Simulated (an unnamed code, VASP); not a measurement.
# SiMo5 (Mo(100), 5 layers, one monolayer of Si on top sites) in two plane-wave programs, part 2 of 2

Aim: how closely do two programs agree when they are given the same cell, functional and k mesh? Of the first pair: The structure shown is the start of the unnamed-code relaxation below; VASP solves that cell, so the two are compared at the walk's first step.

VASP 6.6.1 and the unnamed code.

So far: Set-up; the unnamed code: relaxation, PBE.

### Step 3. VASP: single point, PBE, start cell, pair 1

Level of this step: PBE; plane waves and PAW (Mo_sv, Si) (VASP).

The same cell, functional, mesh and smearing now go to VASP, with its own data sets.

Lines of VASP's logs that name or quote its potential files are left out.

The input, INCAR:

```
SYSTEM = SiMo5
PREC = Accurate
ENCUT = 400
EDIFF = 1E-06
NELM = 120
ISMEAR = -1
SIGMA = 0.1
LREAL = .FALSE.
ALGO = Normal
GGA = PE
NBANDS = 45
LASPH = .TRUE.
LORBIT = 11
LWAVE = .FALSE.
LCHARG = .FALSE.
ISIF = 2
LDIPOL = .TRUE.
IDIPOL = 3
DIPOL = 0.5 0.5 0.488
LVHAR = .TRUE.
GGA_COMPAT = .FALSE.
NELMDL = -8
KPAR = 2
```

The input, POSCAR:

```
SiMo5
1.0
    3.1500000000      0.0000000000      0.0000000000
    0.0000000000      3.1500000000      0.0000000000
    0.0000000000      0.0000000000     25.3000000000
Mo Si
5 1
Direct
    0.0000000000      0.0000000000      0.3280632411
    0.5000000000      0.5000000000      0.3903162055
    0.0000000000      0.0000000000      0.4525691700
    0.5000000000      0.5000000000      0.5148221344
    0.0000000000      0.0000000000      0.5770750988
    0.0000000000      0.0000000000      0.6818181818
```

The input, KPOINTS:

```
Automatic mesh
0
Gamma
8 8 1
0 0 0
```

PAW data sets: Mo_sv and Si (PBE family, release 64).

Command:

```sh
$ mpirun -np 2 vasp_std
```

Numbers of over 12 decimals in the logs are rounded to 6 here.

The log of the run:

```text
[banner, memory and clock lines left out]
running    2 mpi-ranks, on    1 nodes
 distrk:  each k-point on    1 cores,    2 groups
 distr:  one band on    1 cores,    1 groups

 POSCAR found type information on POSCAR MoSi
 POSCAR found :  2 types and       6 ions
 LDA part: xc-table for (Slater+PW92), standard interpolation
 POSCAR, INCAR and KPOINTS ok, starting setup
 FFT: planning ... GRIDC
 FFT: planning ... GRID_SOFT
 FFT: planning ... GRID
 WAVECAR not read
 entering main loop
       N       E                     dE             d eps       ncg     rms          rms(c)
DAV:   1     0.578360193707E+03    0.57836E+03   -0.42567E+04  1926   0.121E+03
DAV:   2    -0.359795401906E+02   -0.61434E+03   -0.60094E+03  1577   0.382E+02
DAV:   3    -0.590847534759E+02   -0.23105E+02   -0.22293E+02  1860   0.600E+01
DAV:   4    -0.598826853399E+02   -0.79793E+00   -0.77122E+00  1844   0.858E+00
DAV:   5    -0.599096960756E+02   -0.27011E-01   -0.26717E-01  1903   0.136E+00
DAV:   6    -0.599105693762E+02   -0.87330E-03   -0.86957E-03  1884   0.218E-01
DAV:   7    -0.599106070525E+02   -0.37676E-04   -0.37569E-04  1756   0.407E-02
DAV:   8    -0.599106091816E+02   -0.21291E-05   -0.21211E-05  1556   0.835E-03    0.279E+01
DAV:   9    -0.743030171168E+02   -0.14392E+02   -0.14161E+02  1829   0.391E+01    0.268E+01
DAV:  10    -0.113275463187E+03   -0.38972E+02   -0.76900E+02  2110   0.560E+01    0.365E+01
DAV:  11    -0.620663846032E+02    0.51209E+02   -0.38941E+02  1901   0.455E+01    0.213E+01
DAV:  12    -0.562945373339E+02    0.57718E+01   -0.13454E+02  1911   0.275E+01    0.867E+00
DAV:  13    -0.555983577454E+02    0.69618E+00   -0.12289E+01  1844   0.121E+01    0.668E+00
DAV:  14    -0.556276253538E+02   -0.29268E-01   -0.16532E+00  1799   0.559E+00    0.615E+00
[...]
DAV:  29    -0.552976916960E+02   -0.14691E-04   -0.34531E-06  1109   0.459E-03    0.458E-03
DAV:  30    -0.552977045057E+02   -0.12810E-04   -0.29906E-06  1106   0.553E-03    0.221E-03
DAV:  31    -0.552977141855E+02   -0.96798E-05   -0.59867E-07   997   0.266E-03    0.187E-03
DAV:  32    -0.552977231855E+02   -0.89999E-05   -0.78492E-07  1045   0.314E-03    0.156E-03
DAV:  33    -0.552977255954E+02   -0.24099E-05   -0.29303E-07   937   0.189E-03    0.493E-04
DAV:  34    -0.552977275697E+02   -0.19743E-05   -0.10689E-07   885   0.916E-04    0.598E-04
DAV:  35    -0.552977288264E+02   -0.12568E-05   -0.11580E-07   932   0.720E-04    0.438E-04
DAV:  36    -0.552977291310E+02   -0.30463E-06   -0.23794E-08   856   0.467E-04
   1 F= -.55297729E+02 E0= -.55184797E+02  d E =-.225863E+00
```

OUTCAR, selected parts (step 3):

```text
ion  position               nearest neighbor table
   1  0.000  0.000  0.328-   2 2.73   2 2.73   2 2.73   2 2.73   3 3.15
   2  0.500  0.500  0.390-   1 2.73   1 2.73   1 2.73   1 2.73   3 2.73   3 2.73   3 2.73   3 2.73
                             4 3.15
   3  0.000  0.000  0.453-   4 2.73   4 2.73   4 2.73   4 2.73   2 2.73   2 2.73   2 2.73   2 2.73
                             5 3.15   1 3.15
   4  0.500  0.500  0.515-   3 2.73   5 2.73   3 2.73   5 2.73   3 2.73   5 2.73   3 2.73   5 2.73
                             2 3.15
   5  0.000  0.000  0.577-   6 2.65   4 2.73   4 2.73   4 2.73   4 2.73   3 3.15
   6  0.000  0.000  0.682-   5 2.65

  LATTYP: Found a simple tetragonal cell.
 ALAT       =     3.1500000000
 C/A-ratio  =     8.0317460317

 Subroutine GETGRP returns: Found  8 space group operations
 (whereof  8 operations were pure point group operations)

The static configuration has the point symmetry C_4v.

 Found     15 irreducible k-points:

   k-points           NKPTS =     15   k-points in BZ     NKDIM =     15   number of bands    NBANDS=     45

   dimension x,y,z NGX =    24 NGY =   24 NGZ =  168
   dimension x,y,z NGXF=    48 NGYF=   48 NGZF=  336

   ENCUT  =  400.0 eV  29.40 Ry    5.42 a.u.   5.14  5.14 41.26*2*pi/ulx,y,z

   NELECT =      74.0000    total number of electrons

 k-points in reciprocal lattice and weights: Automatic mesh
   0.00000000  0.00000000  0.00000000       0.016
   0.12500000  0.00000000  0.00000000       0.062
   0.25000000  0.00000000  0.00000000       0.062
   0.37500000  0.00000000  0.00000000       0.062
   0.50000000  0.00000000  0.00000000       0.031
   0.12500000  0.12500000  0.00000000       0.062
   0.25000000  0.12500000  0.00000000       0.125
   0.37500000  0.12500000  0.00000000       0.125
   0.50000000  0.12500000  0.00000000       0.062
[...]
0.50000000  0.37500000  0.00000000       0.062
   0.50000000  0.50000000  0.00000000       0.016

 dipolmoment           0.000000      0.000000      0.061314 electrons x Angstroem

 average (electrostatic) potential at core
       1 -79.8822       2 -79.9855       3 -80.1411       4 -79.8326       5 -79.8016
       6 -87.9967

 E-fermi :   1.6823

 k-point     1 :       0.0000    0.0000    0.0000
  band No.  band energies     occupation
    ...
     36       1.3248      1.94546
     37       1.6114      1.34001
     38       1.6864      0.97952
     39       1.6864      0.97952
     40       1.7753      0.56564
     41       2.8318      0.00002
     42       3.0092      0.00000
     43       3.1025      0.00000
     44       3.1025      0.00000
     45       3.8101      0.00000

 k-point     2 :       0.1250    0.0000    0.0000
  band No.  band energies     occupation
    ...
     34       1.0294      1.99708
     35       1.1341      1.99171
     36       1.1501      1.99028
     37       1.2730      1.96717
     38       1.7284      0.77326
     39       2.2653      0.00586
     40       2.3244      0.00325
     41       2.4017      0.00150
     42       2.6853      0.00009
     43       3.0672      0.00000
    ...

 k-point     3 :       0.2500    0.0000    0.0000
  band No.  band energies     occupation
    ...
     33       0.6215      1.99995
     34       0.6999      1.99989
     35       0.8391      1.99956
     36       0.8954      1.99924
     37       1.2571      1.97193
     38       2.1696      0.01519
     39       2.2090      0.01027
     40       2.4592      0.00084
     41       2.4725      0.00074
     42       2.6147      0.00018
    ...

  Total       -8.4444879     -8.4444879     -6.5174242      0.0000000     -0.0000000      0.0000000
  in kB      -53.8942298    -53.8942298    -41.5953655      0.0000000     -0.0000000      0.0000000
  external PRESSURE =     -49.7946084 kB  Pullay stress =       0.0000000 kB

  energy-cutoff  :      400.00
  volume of cell :      251.04
      direct lattice vectors                 reciprocal lattice vectors
     3.150000000  0.000000000  0.000000000     0.317460317  0.000000000  0.000000000
     0.000000000  3.150000000  0.000000000     0.000000000  0.317460317  0.000000000
     0.000000000  0.000000000 25.300000000     0.000000000  0.000000000  0.039525692

 POSITION                                       TOTAL-FORCE (eV/Angst)
 -----------------------------------------------------------------------------------
      0.00000      0.00000      8.30000         0.000000     -0.000000      1.302994
      1.57500      1.57500      9.87500         0.000000     -0.000000     -1.261110
      0.00000      0.00000     11.45000         0.000000     -0.000000     -0.238179
      1.57500      1.57500     13.02500         0.000000      0.000000      0.939090
      0.00000      0.00000     14.60000         0.000000     -0.000000      0.397457
      0.00000      0.00000     17.25000         0.000000     -0.000000     -1.140252
 -----------------------------------------------------------------------------------
    total drift:                                0.000000      0.000000      0.000227

  FREE ENERGIE OF THE ION-ELECTRON SYSTEM (eV)
  ---------------------------------------------------
  free  energy   TOTEN  =       -55.2977291310 eV

  energy  without entropy=      -55.0718657089  energy(sigma->0) =      -55.18479742

 vacuum level on the upper side and lower side of the slab         6.754         5.637

 total charge
# of ion       s       p       d       tot
------------------------------------------
    1        2.341   6.074   3.888  12.303
    2        2.381   6.193   3.910  12.484
    3        2.379   6.201   3.906  12.486
    4        2.386   6.193   3.931  12.511
    5        2.343   6.115   3.846  12.303
    6        0.882   0.605   0.000   1.487
--------------------------------------------------
tot         12.712  31.382  19.480  63.574

[... 3 further parts left out ...]
```

### Step 4. Differences

Known differences besides the potentials themselves: the cutoff is 420 eV in the unnamed code and 400 eV in VASP. Total energies have different zeros and are not compared.

Forces (eV/Å; atoms numbered as in POSCAR):

| atom | unnamed code x, y, z | VASP x, y, z |
| --- | --- | --- |
| Mo1 | 0.000, 0.000, 1.332 | 0.000, 0.000, 1.303 |
| Mo2 | 0.000, 0.000, -1.253 | 0.000, 0.000, -1.261 |
| Mo3 | 0.000, 0.000, -0.237 | 0.000, 0.000, -0.238 |
| Mo4 | 0.000, 0.000, 0.932 | 0.000, 0.000, 0.939 |
| Mo5 | 0.000, 0.000, 0.376 | 0.000, 0.000, 0.397 |
| Si6 | 0.000, 0.000, -1.149 | 0.000, 0.000, -1.140 |

The forces differ by 9.2 meV/Å r.m.s., which is 1.6 % of the r.m.s. force of 0.562 eV/Å (both taken over all components). Where the cell holds vacuum, a pressure given here is an average over it and none of the material.

### Step 5. The unnamed code: relaxation, PBE

This run makes the geometry at which the two programs are then compared.

The structure compared here is the end of the unnamed-code relaxation.

This is the run of step 2 again, met here at its other cell.

### Step 6. VASP: single point, PBE, relaxed atoms in a fixed cell, pair 2

The same cell, functional, mesh and smearing now go to VASP, with its own data sets.

Edit INCAR of step 3 so:

```diff
@@ -18,3 +18,3 @@
 IDIPOL = 3
-DIPOL = 0.5 0.5 0.488
+DIPOL = 0.5 0.5 0.487
 LVHAR = .TRUE.
```

Edit POSCAR of step 3 so:

```diff
@@ -11,4 +11,4 @@
     0.0000000000      0.0000000000      0.4525691700
-    0.5000000000      0.5000000000      0.5148221344
-    0.0000000000      0.0000000000      0.5770750988
-    0.0000000000      0.0000000000      0.6818181818
+    0.5000000000      0.5000000000      0.5166550521
+    0.0000000000      0.0000000000      0.5754768015
+    0.0000000000      0.0000000000      0.6713586308
```

KPOINTS is that of step 3.

Command:

```sh
$ mpirun -np 2 vasp_std
```

The log of the run:

```text
[... set-up lines as in an earlier step ...]
 entering main loop
       N       E                     dE             d eps       ncg     rms          rms(c)
DAV:   1     0.581678144311E+03    0.58168E+03   -0.42631E+04  1918   0.121E+03
DAV:   2    -0.360632484996E+02   -0.61774E+03   -0.60374E+03  1569   0.383E+02
DAV:   3    -0.592405381239E+02   -0.23177E+02   -0.22350E+02  1828   0.601E+01
DAV:   4    -0.600783198465E+02   -0.83778E+00   -0.81174E+00  1820   0.896E+00
[...]
DAV:  37    -0.554865479544E+02   -0.86875E-05   -0.68145E-06  1375   0.125E-02    0.869E-02
DAV:  38    -0.554865347229E+02    0.13232E-04   -0.40376E-05  1588   0.356E-02    0.344E-02
DAV:  39    -0.554865352869E+02   -0.56402E-06   -0.51976E-06  1540   0.956E-03
   1 F= -.55486535E+02 E0= -.55380501E+02  d E =-.212068E+00
```

From OUTCAR (step 6):

```text
  Total       -7.3272754     -7.3272754     -2.6517971      0.0000000      0.0000000      0.0000000
  in kB      -46.7639806    -46.7639806    -16.9242426      0.0000000      0.0000000      0.0000000
  external PRESSURE =     -36.8174013 kB  Pullay stress =       0.0000000 kB

 POSITION                                       TOTAL-FORCE (eV/Angst)
 -----------------------------------------------------------------------------------
      0.00000      0.00000      8.30000        -0.000000      0.000000      1.240294
      1.57500      1.57500      9.87500        -0.000000     -0.000000     -1.005676
      0.00000      0.00000     11.45000        -0.000000      0.000000     -0.270154
      1.57500      1.57500     13.07137         0.000000      0.000000     -0.000511
      0.00000      0.00000     14.55956        -0.000000      0.000000      0.021945
      0.00000      0.00000     16.98537        -0.000000      0.000000      0.014102
 -----------------------------------------------------------------------------------
    total drift:                                0.000000     -0.000000     -0.001440

  FREE ENERGIE OF THE ION-ELECTRON SYSTEM (eV)
  ---------------------------------------------------
  free  energy   TOTEN  =       -55.4865352869 eV

  energy  without entropy=      -55.2744673106  energy(sigma->0) =      -55.38050130

[... 2 parts as in an earlier step ...]

[... 1 further part left out ...]
[key lines of the parts left out:]
E-fermi :   1.6587
```

### Step 7. Comparison

Compared:

| quantity | unnamed code | VASP | difference |
| --- | --- | --- | --- |
| work function, lower of the two faces (eV) | 3.95 | 3.95 | 0.00 |
| work function, higher of the two faces (eV) | 5.09 | 5.10 | 0.00 |

Forces (eV/Å; atoms numbered as in POSCAR):

| atom | unnamed code x, y, z | VASP x, y, z |
| --- | --- | --- |
| Mo1 | 0.000, 0.000, 1.269 | 0.000, 0.000, 1.240 |
| Mo2 | 0.000, 0.000, -0.997 | 0.000, 0.000, -1.006 |
| Mo3 | 0.000, 0.000, -0.272 | 0.000, 0.000, -0.270 |
| Mo4 | 0.000, 0.000, -0.001 | 0.000, 0.000, -0.001 |
| Mo5 | 0.000, 0.000, 0.001 | 0.000, 0.000, 0.022 |
| Si6 | 0.000, 0.000, 0.000 | 0.000, 0.000, 0.014 |

The forces differ by 9.3 meV/Å r.m.s., which is 2.4 % of the r.m.s. force of 0.382 eV/Å (both taken over all components). VASP's last cycles still show a density residual of 3e-03, so its state may not be settled. Where the cell holds vacuum, a pressure given here is an average over it and none of the material.

### Step 8. What came out

| Quantity | Value |
| --- | --- |
| r.m.s. force difference (single point, PBE, start cell, pair 1) | 1.6 % of the r.m.s. force |
| r.m.s. force difference (single point, PBE, relaxed atoms in a fixed cell, pair 2) | 2.4 % of the r.m.s. force |

What this shows: The r.m.s. force difference is 2.4 % of the r.m.s. force (single point, PBE, relaxed atoms in a fixed cell, pair 2), within the 3 % picked in this series as the mark of a large difference. How closely two codes agree says nothing of how well the functional describes the real material.

[Lines on the potential files, build, host, timing and source positions are cut from VASP's logs without a mark.]

[Logs are printed without paths, hosts, clocks, repeated set-up lines and the standing remarks that a program may print on its own settings, such as how far it seeks lower states.]

[Hosts, paths, dates, database ids (printed as entryN), source tags and the programs' standing remarks are cut or masked in the printed files.]

[VASP runs that did not converge can be left out without a line of their own.]
